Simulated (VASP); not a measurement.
# Ba3Mg (Pm-3m) in VASP: notebook

The runs below take Ba3Mg through single point, relaxation of cell and atoms, with PBEsol.

Everything below comes from runs of VASP 6.6.1. Logs are shortened: lines on timing, memory, paths and dates and some standing lists are left out, and cuts for length are marked.

## Step 1: The cell of the first run

Symmetry: Pm-3m, No. 221, cubic system. Conventional cell: a = 5.690 Å, b = 5.690 Å, c = 5.690 Å, α = 90.00°, β = 90.00°, γ = 90.00°. Within 5.3 Å of Mg (site symmetry m-3m) lie 12 Ba at 4.02 Å. Ba (site symmetry 4/mmm) has 4 Mg at 4.02 Å and 8 Ba at 4.02 Å within 5.3 Å.

## Step 2: Single point, PBEsol

Contents of INCAR:

```
ALGO = Normal
EDIFF = 1E-7
ENCUT = 520
GGA = PS
ISIF = 2
ISMEAR = -1
LASPH = True
LCHARG = False
LREAL = False
LWAVE = False
NBANDS = 24
NELM = 60
PREC = Accurate
SIGMA = 0.05
```

Contents of KPOINTS:

```
k-points
0
Gamma
  5 5 5
```

Contents of POSCAR:

```
Ba3Mg
1.0
    5.6896605138      0.0000000000      0.0000000000
    0.0000000000      5.6896605138      0.0000000000
    0.0000000000      0.0000000000      5.6896605138
Mg Ba
1 3
Direct
    0.0000000000      0.0000000000      0.0000000000
    0.0000000000      0.5000000000      0.5000000000
    0.5000000000      0.0000000000      0.5000000000
    0.5000000000      0.5000000000      0.0000000000
```

Potentials or basis: VASP PAW PBE potentials, release 64 (Mg, Ba_sv).

Run with:

```console
cat potpaw_PBE.64/Mg/POTCAR potpaw_PBE.64/Ba_sv/POTCAR > POTCAR
mpirun -np 1 vasp_std > vasp.out
```

OUTCAR:

```text
EDIFF = 1E-7
   ENCUT = 520
   GGA = PS
   ISIF = 2
   ISMEAR = -1
   LASPH = True
   LREAL = False
   NELM = 60
   PREC = Accurate

 ion  position               nearest neighbor table
   1  0.000  0.000  0.000-   2 4.02   3 4.02   4 4.02   2 4.02   3 4.02   2 4.02   4 4.02   2 4.02
                             3 4.02   4 4.02   3 4.02   4 4.02
   2  0.000  0.500  0.500-   1 4.02   3 4.02   4 4.02   1 4.02   4 4.02   1 4.02   3 4.02   1 4.02
                             3 4.02   4 4.02   4 4.02   3 4.02
   3  0.500  0.000  0.500-   1 4.02   2 4.02   4 4.02   1 4.02   4 4.02   2 4.02   4 4.02   4 4.02
                             1 4.02   2 4.02   1 4.02   2 4.02
   4  0.500  0.500  0.000-   1 4.02   2 4.02   3 4.02   2 4.02   3 4.02   1 4.02   3 4.02   3 4.02
                             1 4.02   2 4.02   2 4.02   1 4.02

  LATTYP: Found a simple cubic cell.
 ALAT       =     5.6896605138

  Lattice vectors:

 A1 = (   5.6896605138,   0.0000000000,   0.0000000000)
 A2 = (   0.0000000000,   5.6896605138,   0.0000000000)
 A3 = (   0.0000000000,   0.0000000000,   5.6896605138)

Analysis of symmetry for initial positions (statically):
=====================================================================
 Subroutine PRICEL returns:
 Original cell was already a primitive cell.

 Routine SETGRP: Setting up the symmetry group for a
 simple cubic supercell.

 Subroutine GETGRP returns: Found 48 space group operations
 (whereof 48 operations were pure point group operations)
 out of a pool of 48 trial point group operations.

The static configuration has the point symmetry O_h .

Analysis of symmetry for dynamics (positions and initial velocities):
=====================================================================
 Subroutine PRICEL returns:
 Original cell was already a primitive cell.

 Routine SETGRP: Setting up the symmetry group for a
 simple cubic supercell.

 Subroutine GETGRP returns: Found 48 space group operations
 (whereof 48 operations were pure point group operations)
 out of a pool of 48 trial point group operations.

The dynamic configuration has the point symmetry O_h .

 Subroutine INISYM returns: Found 48 space group operations
 (whereof 48 operations are pure point group operations),
 and found     1 'primitive' translations

----------------------------------------------------------------------------------------

                                     Primitive cell

  volume of cell :     184.1870

[... 76 lines left out ...]
   NELM   =     60;   NELMIN=  2; NELMDL= -5     # of ELM steps
   EDIFF  = 0.1E-06   stopping-criterion for ELM
   LREAL  =      F    real-space projection
   EDIFFG = 0.1E-05   stopping-criterion for IOM
   NSW    =      0    number of steps for IOM
   IBRION =     -1    ionic relax: 0-MD 1-quasi-New 2-CG
   NFREE  =      0    steps in history (QN), initial steepest desc. (CG)
   ISIF   =      2    stress and relaxation
   ISYM   =      2    0-nonsym 1-usesym 2-fastsym
   POTIM  = 0.5000    time-step for ionic-motion
   TEBEG  =    0.0;   TEEND  =   0.0 temperature during run
   PSTRESS=    0.0 pullay stress
   NELECT =      32.0000    total number of electrons
   NUPDOWN=      -1.0000    fix difference up-down
   EMIN   =  10.00;   EMAX   =-10.00  energy-range for DOS
   EFERMI =   0.00;   METHOD = LEGACY
   ISMEAR =    -1;   SIGMA  =   0.05  broadening in eV -4-tet -1-fermi 0-gaus
   EFERMI_NEDOS =   21; number of points for ismear=-14 and -15
   IALGO  =     38    algorithm
   IMIX   =      4    mixing-type and parameters
     AMIX     =   0.40;   BMIX     =  1.00
     AMIX_MAG =   1.60;   BMIX_MAG =  1.00
  volume/ion in A,a.u.               =      46.05       310.74
  Fermi-wavevector in a.u.,A,eV,Ry     =   0.913493  1.726251 11.353642  0.834469
  Thomas-Fermi vector in A             =   2.038011
   LORBIT       =      0    0 simple, 1 ext, 2 COOP (PROOUT), +10 PAW based schemes
   GGA     = PS    functional components
   LHFCALC =     F    Hartree Fock is set to
   AEXX    =    0.0000 exact exchange contribution
   IVDW    =     0    specifies the selected vdW correction
   LEPSILON=     F    determine dielectric tensor
   LRPA    =     F    only Hartree local field effects (RPA)
 non-spin polarized calculation
  energy-cutoff  :      520.00
  volume of cell :      184.19
 maximum number of plane-waves:      4981
 NGX is ok and might be reduce to    42
   NGX = 21   NGY = 21   NGZ = 21

 number of electron      31.9999998 magnetization

 Free energy of the ion-electron system (eV)
  ---------------------------------------------------
  ext. energy  EPLUGINS =         0.00000000
  ---------------------------------------------------
  free energy    TOTEN  =        -7.98352018 eV

  energy without entropy =       -7.92385811  energy(sigma->0) =       -7.95368915

 E-fermi :   2.0985     XC(G=0):  -8.1179

 val. band max:        1.9700387397   @ k =   0.4000   0.4000   0.0000
 cond. band min:       2.1003355272   @ k =   0.2000   0.0000   0.0000
 fundamental gap:      0.1302967875
 Fermi energy:         2.0985093296

 k-point     1 :       0.0000    0.0000    0.0000
  band No.  band energies     occupation
      1     -26.5278      2.00000
      2     -26.3801      2.00000
      3     -26.3801      2.00000
      4     -12.0792      2.00000
      5     -12.0792      2.00000
      6     -12.0792      2.00000
[... 259 lines left out ...]
     23       4.2318      0.00000
     24       4.9641      0.00000

------------------------ aborting loop because EDIFF is reached ----------------------------------------

  FORCE on cell =-STRESS in cart. coord.  units (eV):
  Direction    XX          YY          ZZ          XY          YZ          ZX
  --------------------------------------------------------------------------------------
  -------------------------------------------------------------------------------------
  Total        0.2873160      0.2873160      0.2873160     -0.0000000     -0.0000000      0.0000000
  in kB        2.4992594      2.4992594      2.4992594     -0.0000000     -0.0000000      0.0000000
  external PRESSURE =       2.4992594 kB  Pullay stress =       0.0000000 kB

 VOLUME and BASIS-vectors are now :
 -----------------------------------------------------------------------------
  energy-cutoff  :      520.00
  volume of cell :      184.19
      direct lattice vectors                 reciprocal lattice vectors
     5.689660514  0.000000000  0.000000000     0.175757411  0.000000000  0.000000000
     0.000000000  5.689660514  0.000000000     0.000000000  0.175757411  0.000000000
     0.000000000  0.000000000  5.689660514     0.000000000  0.000000000  0.175757411

 POSITION                                       TOTAL-FORCE (eV/Angst)
 -----------------------------------------------------------------------------------
      0.00000      0.00000      0.00000         0.000000      0.000000      0.000000
      0.00000      2.84483      2.84483         0.000000      0.000000      0.000000
      2.84483      0.00000      2.84483         0.000000      0.000000      0.000000
      2.84483      2.84483      0.00000         0.000000      0.000000      0.000000
 -----------------------------------------------------------------------------------
    total drift:                                0.000000     -0.000000      0.000000

  FREE ENERGIE OF THE ION-ELECTRON SYSTEM (eV)
  ---------------------------------------------------
  free  energy   TOTEN  =        -7.9835201847 eV

  energy  without entropy=       -7.9238581090  energy(sigma->0) =       -7.95368915
```

OSZICAR:

```text
N       E                     dE             d eps       ncg     rms          rms(c)
DAV:   1     0.235536506019E+03    0.23554E+03   -0.12597E+04   480   0.109E+03
DAV:   2     0.804407504800E+01   -0.22749E+03   -0.22042E+03   696   0.221E+02
DAV:   3    -0.745588073660E+01   -0.15500E+02   -0.15152E+02   672   0.611E+01
DAV:   4    -0.820551330395E+01   -0.74963E+00   -0.74651E+00   736   0.107E+01
DAV:   5    -0.821297744873E+01   -0.74641E-02   -0.74605E-02   632   0.116E+00    0.424E+00
DAV:   6    -0.800669230068E+01    0.20629E+00   -0.29151E-01   592   0.173E+00    0.232E+00
DAV:   7    -0.798616917203E+01    0.20523E-01   -0.70931E-02   744   0.103E+00    0.897E-01
DAV:   8    -0.798345096306E+01    0.27182E-02   -0.88870E-03   608   0.566E-01    0.775E-02
DAV:   9    -0.798350418608E+01   -0.53223E-04   -0.70205E-04   776   0.984E-02    0.354E-02
DAV:  10    -0.798352080412E+01   -0.16618E-04   -0.47538E-05   608   0.389E-02    0.871E-03
DAV:  11    -0.798352106465E+01   -0.26052E-06   -0.22606E-06   672   0.724E-03    0.229E-03
DAV:  12    -0.798352037339E+01    0.69125E-06   -0.37612E-07   608   0.338E-03    0.667E-04
DAV:  13    -0.798352023062E+01    0.14277E-06   -0.38571E-08   432   0.110E-03    0.221E-04
DAV:  14    -0.798352018466E+01    0.45965E-07   -0.92080E-09   400   0.518E-04
   1 F= -.79835202E+01 E0= -.79536891E+01  d E =-.596621E-01
```

stdout:

```text
POSCAR found type information on POSCAR MgBa
 POSCAR found :  2 types and       4 ions
 scaLAPACK will be used
 -----------------------------------------------------------------------------
|                                                                             |
|                                                                             |
|     You enforced a specific xc type in the INCAR file but a different       |
|     I HOPE YOU KNOW WHAT YOU ARE DOING!                                     |
|                                                                             |
 -----------------------------------------------------------------------------

 LDA part: xc-table for (Slater+PW92), standard interpolation
 POSCAR, INCAR and KPOINTS ok, starting setup
 FFT: planning ... GRIDC
 FFT: planning ... GRID_SOFT
 FFT: planning ... GRID
 WAVECAR not read
 entering main loop
```

Wall time 62 s (1 thread of Intel Xeon Platinum 8375C at 2.90GHz (Ice Lake), shared host); peak memory 0.26 GiB.

Results:

- Free energy: -7.9835 eV
- Pressure: 0.2 GPa
- Band gap on the k mesh: zero (band 16 reaches 2.28 eV, above the bottom of band 17 at 1.90 eV)

Caveat: the PAW data sets were made with another functional, which shifts forces and pressure a little; spin-orbit coupling is left out, which moves the levels of the heavy elements.

(Part 1 of 2 ends here.)
